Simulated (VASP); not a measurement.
Input:

```xyz
6
Lattice="3.1842 0.0000 0.0000 -1.5921 2.7576 0.0000 0.0000 0.0000 12.9783" Properties=species:S:1:pos:R:3 pbc="T T T"
W     -0.0623     1.7365     3.1983
W      1.5366     0.9046     9.8491
S      0.0314     1.8428     8.2524
S      1.6713     0.9818     4.6430
S      1.6128     1.0067     1.6726
S     -0.0136     1.8005    11.3194
```

Computed with PBE GGA, VASP's PBE PAW potentials (set 64) (plane waves; VASP). Numerical set-up: 300 eV cut-off, 8×8×2 Γ-centred mesh, Gaussian smearing of 0.010 eV, potentials W_sv S.

At this cut-off the stress carries a Pulay error, which pulls relaxed volumes low.

Problem. What does the run give for the energy per atom (σ→0), pressure, largest force?

Solution. 
```
Property                       Result
---------------------  --------------
energy per atom (σ→0)  -7.733 eV/atom
pressure                     8.86 GPa
largest force              5.549 eV/Å
```

The absolute energy has meaning only against runs of the same code, potentials and settings.

The structure comes from a computed database's WS2 entry; how it stands against other phases isn't given here. The cell was not relaxed at this level.
